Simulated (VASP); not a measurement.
# Ba3Y (Fm-3m) in VASP: notebook, part 2 of 2

VASP 6.6.1.

**3. Relaxation of cell and atoms, r2SCAN**

This run uses another cell than the first one, of 44.51 Å³/atom.

Input file POSCAR:

```
Ba3Y
1.0
    0.0000000000      4.4650000000      4.4650000000
    4.4650000000      0.0000000000      4.4650000000
    4.4650000000      4.4650000000      0.0000000000
Y Ba
1 3
Direct
    0.0000000000      0.0000000000      0.0000000000
    0.5000000000      0.5000000000      0.5000000000
    0.2500000000      0.2500000000      0.2500000000
    0.7500000000      0.7500000000      0.7500000000
```

Input file INCAR.step1:

```
PREC     = Accurate       # precision mode
ENCUT    = 550            # plane-wave cutoff, eV
ISMEAR   = -1             # smearing method
SIGMA    = 0.05           # smearing width, eV
LREAL    = F              # projectors in reciprocal space
LASPH    = T              # aspherical terms in the spheres
NELM     = 120            # most SCF steps
GGA      = PE             # functional
ALGO     = Normal         # electronic algorithm
EDIFF    = 1E-5           # SCF threshold, eV
LWAVE    = T              # write WAVECAR
LCHARG   = F              # write CHGCAR
GGA_COMPAT= F            
IBRION   = 2              # ionic algorithm
ISIF     = 3              # what is computed and relaxed
EDIFFG   = -0.005         # ionic threshold
NELMIN   = 4            
NSW      = 100            # ionic steps
```

Input file INCAR.step2:

```
PREC     = Accurate       # precision mode
ENCUT    = 550            # plane-wave cutoff, eV
EDIFF    = 1E-7           # SCF threshold, eV
ISMEAR   = -1             # smearing method
SIGMA    = 0.05           # smearing width, eV
LREAL    = F              # projectors in reciprocal space
LASPH    = T              # aspherical terms in the spheres
NELM     = 120            # most SCF steps
ALGO     = Normal         # electronic algorithm
ISIF     = 3              # what is computed and relaxed
LWAVE    = F              # write WAVECAR
LCHARG   = F              # write CHGCAR
METAGGA  = R2SCAN         # meta-GGA
LMIXTAU  = T            
IBRION   = 2              # ionic algorithm
NSW      = 80             # ionic steps
EDIFFG   = -0.02          # ionic threshold
ISTART   = 1            
GGA_COMPAT= F            
NELMIN   = 4
```

Input file KPOINTS:

```
regular mesh
0
Gamma
  4 4 4
```

Potentials or basis: VASP PAW PBE potentials, release 64 (Y_sv, Ba_sv).

On the command line:

```
$ cat potpaw_PBE.64/Y_sv/POTCAR potpaw_PBE.64/Ba_sv/POTCAR > POTCAR
$ cp INCAR.step1 INCAR
$ mpirun -np 1 vasp_std > vasp.out
$ cp INCAR.step2 INCAR
$ mpirun -np 1 vasp_std > vasp.out
```

OUTCAR:

```text
PREC = Accurate
   ENCUT = 550
   EDIFF = 1E-7
   ISMEAR = -1
   LREAL = F
   LASPH = T
   NELM = 120
   ISIF = 3
   METAGGA = R2SCAN
   IBRION = 2
   NSW = 80
   EDIFFG = -0.02
   ISTART = 1
   NELMIN = 4

 ion  position               nearest neighbor table
   1  0.000  0.000  0.000-   4 3.87   4 3.87   4 3.87   3 3.87   4 3.87   3 3.87   3 3.87   3 3.87
                             2 4.46   2 4.46   2 4.46   2 4.46   2 4.46   2 4.46
   2  0.500  0.500  0.500-   3 3.87   3 3.87   3 3.87   3 3.87   4 3.87   4 3.87   4 3.87   4 3.87
                             1 4.46   1 4.46   1 4.46   1 4.46   1 4.46   1 4.46
   3  0.250  0.250  0.250-   1 3.87   1 3.87   1 3.87   1 3.87   2 3.87   2 3.87   2 3.87   2 3.87
                             4 4.46   4 4.46   4 4.46   4 4.46   4 4.46   4 4.46
   4  0.750  0.750  0.750-   2 3.87   2 3.87   2 3.87   1 3.87   2 3.87   1 3.87   1 3.87   1 3.87
                             3 4.46   3 4.46   3 4.46   3 4.46   3 4.46   3 4.46

[... 178 lines left out ...]
  Total        3.2803627      3.2803627      3.2803627      0.0000000      0.0000000      0.0000000
  in kB       29.5214757     29.5214757     29.5214757      0.0000000      0.0000000      0.0000000
  external PRESSURE =      29.5214757 kB  Pullay stress =       0.0000000 kB
[... 101 lines left out ...]
--------------------------------------- Ionic step        4  -------------------------------------------

 number of electron      40.9999999 magnetization

 Free energy of the ion-electron system (eV)
  ---------------------------------------------------
  ext. energy  EPLUGINS =         0.00000000
  ---------------------------------------------------
  free energy    TOTEN  =       -98.70797278 eV

  energy without entropy =      -98.66750743  energy(sigma->0) =      -98.68774010

 E-fermi :   2.0619     XC(G=0):  -8.3771

 val. band max:        2.0340334193   @ k =   0.5000   0.2500   0.0000
 cond. band min:       2.2114528268   @ k =   0.2500   0.0000   0.0000
 fundamental gap:      0.1774194075
 Fermi energy:         2.0618974745

 k-point     1 :       0.0000    0.0000    0.0000
  band No.  band energies     occupation
      1     -43.5623      2.00000
      2     -27.5842      2.00000
      3     -27.4129      2.00000
      4     -27.4119      2.00000
      5     -22.8211      2.00000
      6     -22.8211      2.00000
[... 236 lines left out ...]
  FREE ENERGIE OF THE ION-ELECTRON SYSTEM (eV)
  ---------------------------------------------------
  free  energy   TOTEN  =       -98.7079727759 eV

  energy  without entropy=      -98.6675074295  energy(sigma->0) =      -98.68774010

 reached required accuracy - stopping structural energy minimisation
```

Run time: 11 min. Hardware: 1 thread of Intel Xeon 6975P-C (Granite Rapids), shared host; peak memory 0.42 GiB.

What came out:

- Free energy: -98.7080 eV
- Relaxed volume: 53.13 Å³/atom
- Relaxed cell: a = 6.698 Å, b = 6.698 Å, c = 6.698 Å, α = 60.00°, β = 60.00°, γ = 60.00°
- Space group after relaxing (to 0.1 Å): Fm-3m (No. 225)
- Energy gained by relaxing: 71.5 meV/atom
- Ionic steps: 4
- Pressure after relaxing: 0.0 GPa
- Band gap on the k mesh: zero (an odd number of electrons rules out a gap without spin polarisation)

The path:
```csv
step,energy change (eV),largest force (eV/Å),pressure (GPa),volume (Å³)
1,0.0000,0.0000,2.95,178.03
2,-0.2534,0.0000,0.87,200.01
3,-0.2849,0.0000,-0.13,214.56
4,-0.2858,0.0000,-0.01,212.51
```

Final structure:
```
Y Ba
1.0
     0.00000    4.73641    4.73641
     4.73641    0.00000    4.73641
     4.73641    4.73641    0.00000
Y Ba
1 3
Cartesian
  0.0000 0.0000 0.0000
  4.7364 4.7364 4.7364
  2.3682 2.3682 2.3682
  7.1046 7.1046 7.1046
```

Levels at points of the mesh, in eV from the Fermi level:
| k point | band 16 | band 17 | band 18 | band 19 | band 20 | band 21 | band 22 | band 23 | band 24 |
| --- | --- | --- | --- | --- | --- | --- | --- | --- | --- |
| (0.00, 0.00, 0.00) | -14.12 | -3.37 | -0.87 | -0.87 | 0.20 | 0.20 | 0.20 | 0.56 | 0.56 |
| (0.50, 0.00, 0.00) | -14.12 | -1.96 | -1.38 | -0.11 | -0.11 | 0.15 | 0.15 | 0.31 | 0.66 |
| (0.50, 0.50, 0.00) | -14.13 | -1.86 | -1.14 | -0.92 | -0.81 | 0.36 | 0.64 | 0.64 | 0.92 |

Caveat: the volume moved by over 15 % at a fixed basis, so the end points are rough; the PAW data sets were made with another functional, which shifts forces and pressure a little; spin-orbit coupling is left out, which moves the levels of the heavy elements.
